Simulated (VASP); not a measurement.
Calculation: LDA (Ceperley-Alder, Perdew-Zunger) with spin-orbit coupling, VASP's LDA PAW potentials (set 64) (plane waves; VASP).

The input files of a VASP run:

### POSCAR
```
CdCl2
6.021310
  0.3126241529   0.1804936963   0.9325707723
 -0.3126241529   0.1804936963   0.9325707723
  0.0000000000  -0.3609872437   0.9325707746
Cd Cl
1 2
Cart
  0.0000000000   0.0000000000   0.0000000000
 -0.0000000000   0.0000001118   2.1015589944
  0.0000000000   0.0000000370   0.6961533248
```

### KPOINTS
```
Regular mesh
0
G
 6 6 6
```

File KPOINTS_OPT:
```
k-points along high-symmetry lines
7
Line-mode
Reciprocal
  0.000000   0.000000   0.000000 ! GAMMA
  0.500000   0.500000   0.500000 ! T

  0.500000   0.500000   0.500000 ! T
  0.811162   0.188838   0.500000 ! H_2

  0.500000  -0.188838   0.188838 ! H_0
  0.500000   0.000000   0.000000 ! L

  0.500000   0.000000   0.000000 ! L
  0.000000   0.000000   0.000000 ! GAMMA

  0.000000   0.000000   0.000000 ! GAMMA
  0.344419  -0.344419   0.000000 ! S_0

  0.655581   0.000000   0.344419 ! S_2
  0.500000   0.000000   0.500000 ! F

  0.500000   0.000000   0.500000 ! F
  0.000000   0.000000   0.000000 ! GAMMA
```

### INCAR
```
! general
SYSTEM     = CdCl2
PREC       = Accurate
ENCUT      = 400   ! plane-wave cut-off (eV)
LREAL      = .False.   ! projection in real space or not
LASPH      = .True.

! electronic loop
EDIFF      = 1E-6   ! SCF stop (eV)
NELM       = 100
ALGO       = Normal   ! blocked Davidson
LMAXMIX    = 4   ! l cut-off of mixed one-centre charges

! smearing
ISMEAR     = 0
SIGMA      = 0.05

! functional
GGA_COMPAT = .False.

! spin
MAGMOM     = 0 0 0 0 0 0 0 0 0
LSORBIT    = .True.

! output
LWAVE      = .False.
LCHARG     = .False.
```

POTCAR, in this order: Cd Cl (LDA.64 set). Program: vasp_ncl.

What VASP printed:

File OSZICAR:
```
       N       E                     dE             d eps       ncg     rms          rms(c)
DAV:   1     0.177144836962E+03    0.17714E+03   -0.11165E+04  2208   0.115E+03
DAV:   2     0.228339500007E+01   -0.17486E+03   -0.16936E+03  2614   0.310E+02
DAV:   3    -0.970235224457E+01   -0.11986E+02   -0.11935E+02  2620   0.836E+01
DAV:   4    -0.984437089920E+01   -0.14202E+00   -0.14189E+00  2694   0.963E+00
DAV:   5    -0.984700157822E+01   -0.26307E-02   -0.26302E-02  2626   0.128E+00    0.103E+01
DAV:   6    -0.932263072660E+01    0.52437E+00   -0.84918E-01  2838   0.158E+01    0.814E+00
DAV:   7    -0.928330470914E+01    0.39326E-01   -0.38523E-01  2570   0.539E+00    0.327E+00
DAV:   8    -0.927660631498E+01    0.66984E-02   -0.86756E-02  2444   0.395E+00    0.114E+00
DAV:   9    -0.927606927281E+01    0.53704E-03   -0.29376E-03  2656   0.705E-01    0.284E-01
DAV:  10    -0.927578409438E+01    0.28518E-03   -0.25528E-03  2580   0.792E-01    0.963E-02
DAV:  11    -0.927574866640E+01    0.35428E-04   -0.40021E-04  2526   0.270E-01    0.444E-02
DAV:  12    -0.927575216165E+01   -0.34953E-05   -0.20637E-05  2632   0.379E-02    0.124E-02
DAV:  13    -0.927575215518E+01    0.64724E-08   -0.41076E-06  2326   0.277E-02
   1 F= -.92757522E+01 E0= -.92757522E+01  d E =-.149589E-11  mag=    -0.0000    -0.0000    -0.0000
       N       E                     dE             ncg
       N       E                     dE             ncg
```

OUTCAR:
```
------------------------ aborting loop because EDIFF is reached ----------------------------------------
  FORCE on cell =-STRESS in cart. coord.  units (eV):
  Direction    XX          YY          ZZ          XY          YZ          ZX
  --------------------------------------------------------------------------------------
  Total        0.0080382      0.0080382     -0.0257222      0.0000000     -0.0000000      0.0000000
  in kB        0.1868447      0.1868447     -0.5978988      0.0000000     -0.0000000      0.0000000
  external PRESSURE =      -0.0747364 kB  Pullay stress =       0.0000000 kB
  volume of cell :       68.93
      direct lattice vectors                 reciprocal lattice vectors
     1.882406938  1.086808498  5.615297717     0.265617381  0.153354260  0.059361641
    -1.882406938  1.086808498  5.615297717    -0.265617381  0.153354260  0.059361641
     0.000000000 -2.173616100  5.615297731     0.000000000 -0.306708519  0.059361665
  FREE ENERGIE OF THE ION-ELECTRON SYSTEM (eV)
  ---------------------------------------------------
  free  energy   TOTEN  =        -9.2757521552 eV

  energy  without entropy=       -9.2757521552  energy(sigma->0) =       -9.27575216

 Ion:    1  E_soc:     -0.0545586

 Ion:    2  E_soc:     -0.0035934

 Ion:    3  E_soc:     -0.0035934
```
(Selected blocks of OUTCAR.)

File OUTCAR:
```
 val. band max:        0.2873842364   @ k =   0.5000   0.5000   0.0000

 cond. band min:       3.5786621070   @ k =   0.0000   0.0000   0.0000


 Fermi energy:         0.5078241592

 k-point     1 :       0.0000    0.0000    0.0000
  band No.  band energies     occupation
      1     -13.8252      1.00000
      2     -13.8252      1.00000
      3     -12.8803      1.00000
      4     -12.8803      1.00000
      5      -6.7770      1.00000
      6      -6.7770      1.00000
      7      -6.6790      1.00000
      8      -6.6790      1.00000
      9      -6.2301      1.00000
     10      -6.2301      1.00000
     11      -5.8657      1.00000
     12      -5.8657      1.00000
     13      -5.8643      1.00000
     14      -5.8643      1.00000
     15      -3.1656      1.00000
     16      -3.1656      1.00000
     17      -0.5545      1.00000
     18      -0.5545      1.00000
     19      -0.4354      1.00000
     20      -0.4354      1.00000
     21      -0.0291      1.00000
     22      -0.0291      1.00000
     23       0.0153      1.00000
     24       0.0153      1.00000
     25       0.0318      1.00000
     26       0.0318      1.00000
     27       3.5787      0.00000
     28       3.5787      0.00000
     29       6.0256      0.00000
     30       6.0256      0.00000
     31       8.9599      0.00000
     32       8.9599      0.00000
     33       9.2323      0.00000
     34       9.2323      0.00000

 k-point     2 :       0.1667    0.0000   -0.0000
  band No.  band energies     occupation
      1     -13.6771      1.00000
      2     -13.6771      1.00000
      3     -12.8995      1.00000
      4     -12.8995      1.00000
      5      -6.7233      1.00000
      6      -6.7233      1.00000
      7      -6.6038      1.00000
      8      -6.6038      1.00000
      9      -6.1459      1.00000
     10      -6.1459      1.00000
     11      -5.8750      1.00000
     12      -5.8750      1.00000
     13      -5.8420      1.00000
     14      -5.8420      1.00000
...
```

The structure comes from a computed database's CdCl2 entry (R-3m); how it stands against other phases isn't given here. It was relaxed first, which changed the volume by -12 %.
